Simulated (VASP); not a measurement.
# Tl3SeF (Pm-3m) in VASP: notebook, part 2 of 2

VASP 6.6.1. The steps go on from the part before.

## 3. Single point, LDA

This run uses another cell than the first one, of 27.56 Å³/atom.

The input, INCAR:

```
  PREC = Accurate
  ENCUT = 600
  EDIFF = 1E-6
  ISMEAR = 0
  SIGMA = 0.05
  LREAL = F
  LASPH = T
  NELM = 120
  ALGO = Normal
  ISIF = 2
  LWAVE = F
  LCHARG = T
  LELF = T
  LVHAR = T
  NBANDS = 34
  GGA_COMPAT = F
```

The input, KPOINTS:

```
regular mesh
0
Gamma
  4 4 4
```

The input, POSCAR:

```
Tl3SeF
1.0
    5.1649800074      0.0000000000      0.0000000000
    0.0000000000      5.1649800074      0.0000000000
    0.0000000000      0.0000000000      5.1649800074
Se F Tl
1 1 3
Direct
    0.0000000000      0.0000000000      0.0000000000
    0.5000000000      0.5000000000      0.5000000000
    0.5000000000      0.5000000000      0.0000000000
    0.5000000000      0.0000000000      0.5000000000
    0.0000000000      0.5000000000      0.5000000000
```

Potentials or basis: VASP PAW LDA potentials, release 64 (Se, F, Tl_d).

The run is started by

```console
> cat potpaw_LDA.64/Se/POTCAR potpaw_LDA.64/F/POTCAR potpaw_LDA.64/Tl_d/POTCAR > POTCAR
> mpirun -np 1 vasp_std > vasp.out
```

OUTCAR:

```text
PREC = Accurate
   ENCUT = 600
   EDIFF = 1E-6
   ISMEAR = 0
   LREAL = F
   LASPH = T
   NELM = 120
   ISIF = 2

 ion  position               nearest neighbor table
   1  0.000  0.000  0.000-
   2  0.500  0.500  0.500-   3 2.58   4 2.58   5 2.58   3 2.58   4 2.58   5 2.58
   3  0.500  0.500  0.000-   2 2.58   2 2.58   5 3.65   4 3.65   4 3.65   5 3.65   4 3.65   4 3.65
                             5 3.65   5 3.65
   4  0.500  0.000  0.500-   2 2.58   2 2.58   5 3.65   3 3.65   3 3.65   3 3.65   5 3.65   3 3.65
                             5 3.65   5 3.65
   5  0.000  0.500  0.500-   2 2.58   2 2.58   4 3.65   3 3.65   4 3.65   3 3.65   3 3.65   4 3.65
                             3 3.65   4 3.65

  LATTYP: Found a simple cubic cell.
 ALAT       =     5.1649800074

  Lattice vectors:

 A1 = (   5.1649800074,   0.0000000000,   0.0000000000)
 A2 = (   0.0000000000,   5.1649800074,   0.0000000000)
 A3 = (   0.0000000000,   0.0000000000,   5.1649800074)

Analysis of symmetry for initial positions (statically):
=====================================================================
[... 163 lines left out ...]

 E-fermi :   3.5644     XC(G=0):  -9.6668

 val. band max:        3.5567451907   @ k =   0.5000   0.0000   0.0000
 cond. band min:       3.5721140713   @ k =   0.5000   0.5000   0.0000
 fundamental gap:      0.0153688806
 Fermi energy:         3.5644296310

 k-point     1 :       0.0000    0.0000    0.0000
  band No.  band energies     occupation
      1     -19.4619      2.00000
      2      -7.9432      2.00000
      3      -7.5163      2.00000
      4      -7.5163      2.00000
      5      -7.5163      2.00000
      6      -7.3730      2.00000
[... 359 lines left out ...]
     33      11.2535      0.00000
     34      11.2535      0.00000

------------------------ aborting loop because EDIFF is reached ----------------------------------------

  FORCE on cell =-STRESS in cart. coord.  units (eV):
  Direction    XX          YY          ZZ          XY          YZ          ZX
  --------------------------------------------------------------------------------------
  -------------------------------------------------------------------------------------
  Total       -2.2706245     -2.2706245     -2.2706245     -0.0000000      0.0000000      0.0000000
  in kB      -26.4027991    -26.4027991    -26.4027991     -0.0000000      0.0000000      0.0000000
  external PRESSURE =     -26.4027991 kB  Pullay stress =       0.0000000 kB

 VOLUME and BASIS-vectors are now :
 -----------------------------------------------------------------------------
  energy-cutoff  :      600.00
  volume of cell :      137.79
      direct lattice vectors                 reciprocal lattice vectors
     5.164980007  0.000000000  0.000000000     0.193611592  0.000000000  0.000000000
     0.000000000  5.164980007  0.000000000     0.000000000  0.193611592  0.000000000
     0.000000000  0.000000000  5.164980007     0.000000000  0.000000000  0.193611592

 POSITION                                       TOTAL-FORCE (eV/Angst)
 -----------------------------------------------------------------------------------
      0.00000      0.00000      0.00000         0.000000      0.000000      0.000000
      2.58249      2.58249      2.58249         0.000000      0.000000      0.000000
      2.58249      2.58249      0.00000         0.000000      0.000000      0.000000
      2.58249      0.00000      2.58249         0.000000      0.000000      0.000000
      0.00000      2.58249      2.58249         0.000000      0.000000      0.000000
 -----------------------------------------------------------------------------------
    total drift:                                0.000000     -0.000000      0.000000

  FREE ENERGIE OF THE ION-ELECTRON SYSTEM (eV)
  ---------------------------------------------------
  free  energy   TOTEN  =       -18.5747912036 eV

  energy  without entropy=      -18.5722083000  energy(sigma->0) =      -18.57349975
```

Run time: 46 s. Hardware: 1 thread of Intel Xeon 8481C, shared host; peak memory 0.24 GiB.

What came out:

* Free energy: -18.5748 eV
* Pressure: -2.6 GPa
* Band gap on the k mesh: 0.02 eV (least direct gap 0.42 eV)

Levels at points of the mesh, in eV from the valence-band top:
```tsv
k point	band 24	band 25	band 26	band 27	band 28	band 29
(0.00, 0.00, 0.00)	-1.51	-1.51	-1.51	3.00	3.00	3.00
(0.50, 0.00, 0.00)	-1.13	-1.13	0.00	2.07	2.07	2.40
(0.50, 0.50, 0.00)	-0.72	-0.40	-0.40	0.02	2.54	2.54
(0.50, 0.50, 0.50)	-2.54	-2.54	-2.54	0.48	3.01	3.01
```

Caveat: spin-orbit coupling is left out, which moves the levels of the heavy elements.

## 4. Single point, LDA

This run uses another cell than the first one, of 25.13 Å³/atom.

The input, INCAR:

```
SYSTEM = Tl3SeF
PREC = Accurate
ENCUT = 600
EDIFF = 1E-6
ISMEAR = 0
SIGMA = 0.05
LREAL = .FALSE.
LASPH = .TRUE.
NELM = 120
ALGO = Normal
ISIF = 2
LWAVE = .FALSE.
LCHARG = .TRUE.
LELF = .TRUE.
LVHAR = .TRUE.
NBANDS = 34
GGA_COMPAT = .FALSE.
```

The input, KPOINTS:

```
Automatic mesh
0
G
  4 4 4
  0 0 0
```

Edit POSCAR of step 3 so:

```diff
@@ -2,5 +2,5 @@
 1.0
-    5.1649800074      0.0000000000      0.0000000000
-    0.0000000000      5.1649800074      0.0000000000
-    0.0000000000      0.0000000000      5.1649800074
+    5.0083415439      0.0000000000      0.0000000000
+    0.0000000000      5.0083415439      0.0000000000
+    0.0000000000      0.0000000000      5.0083415439
 Se F Tl
```

The run is started by

```console
> cat potpaw_LDA.64/Se/POTCAR potpaw_LDA.64/F/POTCAR potpaw_LDA.64/Tl_d/POTCAR > POTCAR
> mpirun -np 1 vasp_std > vasp.out
```

Wall time 39 s (1 thread of Intel Xeon 8481C, shared host); peak memory 0.23 GiB.

Results (log left out):

- Free energy: -18.6562 eV
- Pressure: 0.6 GPa
- Band gap on the k mesh: zero (bands 26 and 27 overlap by 0.13 eV)

Levels at points of the mesh, in eV from the Fermi level:
```csv
k point,band 23,band 24,band 25,band 26,band 27,band 28,band 29,band 30
"(0.00, 0.00, 0.00)",-3.44,-1.77,-1.77,-1.77,3.26,3.26,3.26,4.62
"(0.50, 0.00, 0.00)",-2.62,-1.32,-1.32,0.07,2.13,2.13,2.42,3.81
"(0.50, 0.50, 0.00)",-3.16,-0.86,-0.25,-0.25,-0.07,2.62,2.62,3.15
"(0.50, 0.50, 0.50)",-2.91,-2.43,-2.43,-2.43,0.55,3.27,3.27,3.27
```

Caveat: spin-orbit coupling is left out, which moves the levels of the heavy elements.

## 5. Overview

```tsv
cell	gap on the mesh (eV)	pressure (GPa)
a = 5.564 Å, 5 atoms	0.28	-5.9
a = 5.165 Å, 5 atoms	0.02	-2.6
a = 5.008 Å, 5 atoms	none	0.6
```

Alike in all rows: task single point; level LDA; potentials or basis VASP PAW LDA potentials, release 64 (Se, F, Tl_d); no spin polarisation; k mesh 4 × 4 × 4; cutoff (eV) 600; smearing gaussian 0.05 eV.

Caveats: spin-orbit coupling is left out, which moves the levels of the heavy elements; the cell stands under tension (at least some runs).

Total energies depend on the potentials used, so only differences within one code and one set of settings carry meaning.

The gap in the log of VASP goes by the Fermi energy; the results here count the filled bands.